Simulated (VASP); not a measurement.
# Y2IO2F (P-4m2) in VASP: single point with r2SCAN

Aim: the single point of Y2IO2F with r2SCAN.

Everything below comes from runs of VASP 6.6.1. Logs are shortened: lines on timing, memory, paths and dates and some standing lists are left out, and cuts for length are marked.

### 1 The cell of the first run

It takes space group P-4m2 (No. 115, tetragonal). Conventional cell: a = 4.110 Å, b = 4.110 Å, c = 6.341 Å, α = 90.00°, β = 90.00°, γ = 90.00°. Y (site symmetry 2mm) has 4 O at 2.29 Å and 2 F at 2.99 Å and 2 I at 2.99 Å within 3.0 Å. O (site symmetry -4m2) has 4 Y at 2.29 Å and 4 O at 2.91 Å within 3.0 Å. O (site symmetry -4m2) has 4 Y at 2.29 Å and 4 O at 2.91 Å within 3.0 Å. F (site symmetry -4m2) has 4 I at 2.91 Å and 4 Y at 2.99 Å and 2 O at 3.17 Å within 3.8 Å. Within 3.8 Å of I (site symmetry -4m2) lie 4 F at 2.91 Å and 4 Y at 2.99 Å and 2 O at 3.17 Å.

### 2 Single point, r2SCAN

Contents of POSCAR:

```
Y2IO2F
1.0
    4.1103306660      0.0000000000      0.0000000000
    0.0000000000      4.1103306660      0.0000000000
    0.0000000000      0.0000000000      6.3406338347
Y O F I
2 2 1 1
Direct
    0.5000000000      0.0000000000      0.6581096392
    0.0000000000      0.5000000000      0.3418903608
    0.0000000000      0.0000000000      0.5000000000
    0.5000000000      0.5000000000      0.5000000000
    0.5000000000      0.5000000000      0.0000000000
    0.0000000000      0.0000000000      0.0000000000
```

Contents of INCAR.step1:

```
ALGO = Normal
EDIFF = 1E-4
ENCUT = 520
GGA = PE
ISMEAR = 0
LASPH = True
LCHARG = False
LREAL = False
LWAVE = True
NBANDS = 33
NELM = 100
PREC = Accurate
SIGMA = 0.01
```

Contents of INCAR.step2:

```
ALGO = Normal
EDIFF = 1E-6
ENCUT = 520
ISIF = 2
ISMEAR = 0
ISTART = 1
LASPH = True
LCHARG = False
LMIXTAU = True
LREAL = False
LWAVE = False
METAGGA = R2SCAN
NBANDS = 33
NELM = 100
PREC = Accurate
SIGMA = 0.01
```

Contents of KPOINTS:

```
k-points
0
Gamma
  6 6 4
```

Potentials or basis: VASP PAW PBE potentials, release 64 (Y_sv, O, F, I).

Command:

```console
cat potpaw_PBE.64/Y_sv/POTCAR potpaw_PBE.64/O/POTCAR potpaw_PBE.64/F/POTCAR potpaw_PBE.64/I/POTCAR > POTCAR
cp INCAR.step1 INCAR
mpirun -np 1 vasp_std > vasp.out
cp INCAR.step2 INCAR
mpirun -np 1 vasp_std > vasp.out
```

OUTCAR:

```text
EDIFF = 1E-6
   ENCUT = 520
   ISIF = 2
   ISMEAR = 0
   ISTART = 1
   LASPH = True
   LREAL = False
   METAGGA = R2SCAN
   NELM = 100
   PREC = Accurate

 ion  position               nearest neighbor table
   1  0.500  0.000  0.658-   3 2.29   4 2.29   4 2.29   3 2.29   5 2.99   5 2.99   6 2.99   6 2.99
                             2 3.53   2 3.53   2 3.53   2 3.53
   2  0.000  0.500  0.342-   3 2.29   4 2.29   3 2.29   4 2.29   5 2.99   6 2.99   6 2.99   5 2.99
                             1 3.53   1 3.53   1 3.53   1 3.53
   3  0.000  0.000  0.500-   1 2.29   2 2.29   2 2.29   1 2.29
   4  0.500  0.500  0.500-   1 2.29   2 2.29   1 2.29   2 2.29
   5  0.500  0.500  0.000-   1 2.99   2 2.99   1 2.99   2 2.99
   6  0.000  0.000  0.000-   1 2.99   2 2.99   2 2.99   1 2.99

  LATTYP: Found a simple tetragonal cell.
 ALAT       =     4.1103306660
 C/A-ratio  =     1.5426091840

  Lattice vectors:

 A1 = (   4.1103306660,   0.0000000000,   0.0000000000)
 A2 = (   0.0000000000,   4.1103306660,   0.0000000000)
 A3 = (   0.0000000000,   0.0000000000,   6.3406338347)

Analysis of symmetry for initial positions (statically):
=====================================================================
 Subroutine PRICEL returns:
 Original cell was already a primitive cell.

 Routine SETGRP: Setting up the symmetry group for a
 simple tetragonal supercell.

 Subroutine GETGRP returns: Found  8 space group operations
 (whereof  8 operations were pure point group operations)
 out of a pool of 16 trial point group operations.

The static configuration has the point symmetry D_2d.

Analysis of symmetry for dynamics (positions and initial velocities):
=====================================================================
 Subroutine PRICEL returns:
 Original cell was already a primitive cell.

 Routine SETGRP: Setting up the symmetry group for a
 simple tetragonal supercell.

 Subroutine GETGRP returns: Found  8 space group operations
 (whereof  8 operations were pure point group operations)
 out of a pool of 16 trial point group operations.

The dynamic configuration has the point symmetry D_2d.

 Subroutine INISYM returns: Found  8 space group operations
 (whereof  8 operations are pure point group operations),
 and found     1 'primitive' translations

----------------------------------------------------------------------------------------

[... 101 lines left out ...]
   LREAL  =      F    real-space projection
   EDIFFG = 0.1E-04   stopping-criterion for IOM
   NSW    =      0    number of steps for IOM
   IBRION =     -1    ionic relax: 0-MD 1-quasi-New 2-CG
   NFREE  =      0    steps in history (QN), initial steepest desc. (CG)
   ISIF   =      2    stress and relaxation
   ISYM   =      2    0-nonsym 1-usesym 2-fastsym
   POTIM  = 0.5000    time-step for ionic-motion
   TEBEG  =    0.0;   TEEND  =   0.0 temperature during run
   PSTRESS=    0.0 pullay stress
   NELECT =      48.0000    total number of electrons
   NUPDOWN=      -1.0000    fix difference up-down
   EMIN   =  10.00;   EMAX   =-10.00  energy-range for DOS
   EFERMI =   0.00;   METHOD = LEGACY
   ISMEAR =     0;   SIGMA  =   0.01  broadening in eV -4-tet -1-fermi 0-gaus
   EFERMI_NEDOS =   21; number of points for ismear=-14 and -15
   IALGO  =     38    algorithm
   IMIX   =      4    mixing-type and parameters
     AMIX     =   0.40;   BMIX     =  1.00
     AMIX_MAG =   1.60;   BMIX_MAG =  1.00
  volume/ion in A,a.u.               =      17.85       120.48
  Fermi-wavevector in a.u.,A,eV,Ry     =   1.252737  2.367329 21.352297  1.569350
  Thomas-Fermi vector in A             =   2.386623
   LORBIT       =      0    0 simple, 1 ext, 2 COOP (PROOUT), +10 PAW based schemes
   METAGGA = R2SCAN    functional components
   LHFCALC =     F    Hartree Fock is set to
   AEXX    =    0.0000 exact exchange contribution
   IVDW    =     0    specifies the selected vdW correction
   LEPSILON=     F    determine dielectric tensor
   LRPA    =     F    only Hartree local field effects (RPA)
 non-spin polarized calculation
 Gauss-broadening in eV      SIGMA  =   0.01
  energy-cutoff  :      520.00
  volume of cell :      107.12
 maximum number of plane-waves:      2924
 NGX is ok and might be reduce to    32
   NGX = 15   NGY = 15   NGZ = 23

 number of electron      48.0000008 magnetization

 Free energy of the ion-electron system (eV)
  ---------------------------------------------------
  ext. energy  EPLUGINS =         0.00000000
  ---------------------------------------------------
  free energy    TOTEN  =       -99.22742656 eV

  energy without entropy =      -99.22742656  energy(sigma->0) =      -99.22742656

 E-fermi :   3.5375     XC(G=0): -10.5194

 val. band max:        3.4799014792   @ k =   0.0000   0.0000   0.5000
 cond. band min:       6.6647355388   @ k =   0.5000   0.5000   0.5000
 fundamental gap:      3.1848340596
 Fermi energy:         3.5375158896

 k-point     1 :       0.0000    0.0000    0.0000
  band No.  band energies     occupation
      1     -39.5908      2.00000
      2     -39.5168      2.00000
      3     -19.5248      2.00000
      4     -19.0149      2.00000
      5     -19.0149      2.00000
      6     -18.8597      2.00000
[... 853 lines left out ...]
     32      10.3697      0.00000
     33      10.4150      0.00000

 [... further k-points ...]

------------------------ aborting loop because EDIFF is reached ----------------------------------------

  FORCE on cell =-STRESS in cart. coord.  units (eV):
  Direction    XX          YY          ZZ          XY          YZ          ZX
  --------------------------------------------------------------------------------------
  -------------------------------------------------------------------------------------
  Total        2.0123705      2.0123705      1.5476999      0.0000000      0.0000000      0.0000000
  in kB       30.0976318     30.0976318     23.1478762      0.0000000      0.0000000      0.0000000
  external PRESSURE =      27.7810466 kB  Pullay stress =       0.0000000 kB

 VOLUME and BASIS-vectors are now :
 -----------------------------------------------------------------------------
  energy-cutoff  :      520.00
  volume of cell :      107.12
      direct lattice vectors                 reciprocal lattice vectors
     4.110330666  0.000000000  0.000000000     0.243289429  0.000000000  0.000000000
     0.000000000  4.110330666  0.000000000     0.000000000  0.243289429  0.000000000
     0.000000000  0.000000000  6.340633835     0.000000000  0.000000000  0.157712939

 POSITION                                       TOTAL-FORCE (eV/Angst)
 -----------------------------------------------------------------------------------
      2.05517      0.00000      4.17283        -0.000000      0.000000      0.123035
      0.00000      2.05517      2.16780        -0.000000      0.000000     -0.123035
      0.00000      0.00000      3.17032        -0.000000      0.000000      0.000000
      2.05517      2.05517      3.17032         0.000000      0.000000      0.000000
      2.05517      2.05517      0.00000        -0.000000     -0.000000      0.000000
      0.00000      0.00000      0.00000        -0.000000      0.000000      0.000000
 -----------------------------------------------------------------------------------
    total drift:                                0.000000     -0.000000      0.000000

  FREE ENERGIE OF THE ION-ELECTRON SYSTEM (eV)
  ---------------------------------------------------
  free  energy   TOTEN  =       -99.2274265577 eV

  energy  without entropy=      -99.2274265577  energy(sigma->0) =      -99.22742656
```

OSZICAR.step1:

```text
N       E                     dE             d eps       ncg     rms          rms(c)
DAV:   1     0.308739959232E+03    0.30874E+03   -0.24226E+04  1980   0.139E+03
DAV:   2    -0.266240484439E+02   -0.33536E+03   -0.31831E+03  2465   0.339E+02
DAV:   3    -0.504645824524E+02   -0.23841E+02   -0.23638E+02  2901   0.801E+01
DAV:   4    -0.517948000607E+02   -0.13302E+01   -0.13279E+01  3128   0.147E+01
DAV:   5    -0.518157125139E+02   -0.20912E-01   -0.20908E-01  2624   0.189E+00    0.417E+01
DAV:   6    -0.435118358297E+02    0.83039E+01   -0.35127E+01  2185   0.342E+01    0.374E+01
DAV:   7    -0.435741327096E+02   -0.62297E-01   -0.40144E+00  2614   0.995E+00    0.249E+01
DAV:   8    -0.435772630699E+02   -0.31304E-02   -0.11585E+00  2474   0.627E+00    0.325E+00
DAV:   9    -0.435115177004E+02    0.65745E-01   -0.43799E-01  2612   0.352E+00    0.104E+00
DAV:  10    -0.435117930592E+02   -0.27536E-03   -0.34603E-02  2278   0.105E+00    0.328E-01
DAV:  11    -0.435122161924E+02   -0.42313E-03   -0.38023E-03  2718   0.338E-01    0.144E-01
DAV:  12    -0.435123405079E+02   -0.12432E-03   -0.24088E-04  2093   0.966E-02    0.827E-02
DAV:  13    -0.435124748321E+02   -0.13432E-03   -0.21033E-04  1880   0.806E-02    0.366E-02
DAV:  14    -0.435124918676E+02   -0.17036E-04   -0.38680E-05  1408   0.384E-02
   1 F= -.43512492E+02 E0= -.43512492E+02  d E =-.121995E-11
```

Wall time 5.5 min (1 thread of AMD EPYC 7R13 (Zen 3), shared host); peak memory 0.27 GiB.

Results:

```
Free energy            : -99.2274 eV
Pressure               : 2.8 GPa
Largest force          : 0.123 eV/Å
Band gap on the k mesh : 3.18 eV (least direct gap 3.23 eV)
```

Forces on the atoms (eV/Å):
```
Y    0.000  0.000  0.123
Y    0.000  0.000 -0.123
O    0.000  0.000  0.000
O    0.000  0.000  0.000
F    0.000  0.000  0.000
I    0.000  0.000  0.000
```

Stress tensor (GPa, compression positive):
```
3.01 0.00 0.00
0.00 3.01 0.00
0.00 0.00 2.31
```

Caveat: the PAW data sets were made with another functional, which shifts forces and pressure a little; spin-orbit coupling is left out, which moves the levels of the heavy elements. A k mesh can miss the band edges.
